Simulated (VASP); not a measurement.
VASP runs on NbO$_{2}$ (space group P4_2/mnm) share one base input (LDA (Ceperley-Alder, Perdew-Zunger), plane waves, VASP's LDA PAW potentials (set 64)) and change the settings named in each case.

### POSCAR
```
NbO2
9.954660
  0.5000000000   0.0000000000   0.0000000000
  0.0000000000   0.5000000000   0.0000000000
  0.0000000000   0.0000000000   0.2941104970
Nb O
2 4
Cartesian
  0.2500000000   0.2500000000   0.1470552485
  0.0000000000   0.0000000000   0.0000000000
  0.3559150000   0.3559150000   0.0000000000
  0.1440850000   0.1440850000   0.0000000000
  0.3940850000   0.1059150000   0.1470552485
  0.1059150000   0.3940850000   0.1470552485
```

INCAR:
```
# general
SYSTEM  = NbO2
PREC    = Accurate
ENCUT   = 400
LREAL   = F
LASPH   = T

# electronic loop
EDIFF   = 1E-6
NELM    = 100
ALGO    = Normal
LMAXMIX = 4

# smearing
ISMEAR  = 0
SIGMA   = 0.136

# ions
ISIF    = 2

# output
LWAVE   = F
LCHARG  = F
```

**KPOINTS**
```
Automatic
0
G
  6 6 11
```

POTCAR, in this order: Nb_sv O (LDA.64 set). Program: vasp_std.

```
change                                                                                                                                                              E(σ→0) (eV/atom)  pressure (GPa)  −TS (eV)
------------------------------------------------------------------------------------------------------------------------------------------------------------------  ----------------  --------------  --------
base run                                                                                                                                                                    -10.1873          -19.47   -0.0265
GGA = PS, POTCAR Nb_sv O (PBE.64 set)                                                                                                                                            ___             ___       ___
GGA_COMPAT = .FALSE., LNONCOLLINEAR = .TRUE., LSORBIT = .TRUE., MAGMOM = 0.0 0.0 0.0 0.0 0.0 0.0 0.0 0.0 0.0 0.0 0.0 0.0 0.0 0.0 0.0 0.0 0.0 0.0, program vasp_ncl          -10.2159          -19.45   -0.0266
KPOINTS 1×1×2 Γ-centred mesh                                                                                                                                                     ___             ___       ___
LDAU = .TRUE., LDAUJ = 0 0, LDAUL = 2 -1, LDAUTYPE = 2, LDAUU = 5.0 0                                                                                                        -8.8923          -12.10   -0.0152
```

Question: Fill in the missing entries.

Answer: 
- GGA = PS, POTCAR Nb_sv O (PBE.64 set), E(σ→0) (eV/atom): -9.7197
- GGA = PS, POTCAR Nb_sv O (PBE.64 set), pressure (GPa): -15.13
- GGA = PS, POTCAR Nb_sv O (PBE.64 set), −TS (eV): -0.0262
- KPOINTS 1×1×2 Γ-centred mesh, E(σ→0) (eV/atom): -10.2789
- KPOINTS 1×1×2 Γ-centred mesh, pressure (GPa): -21.88
- KPOINTS 1×1×2 Γ-centred mesh, −TS (eV): 0.0000

Energies of different potentials or functionals have different zeros. At this cut-off the stress carries a Pulay error, which pulls relaxed volumes low.

The structure comes from a computed database's NbO2 entry (P4_2/mnm); how it stands against other phases isn't given here. The cell was not relaxed at this level, and it may have been scaled.
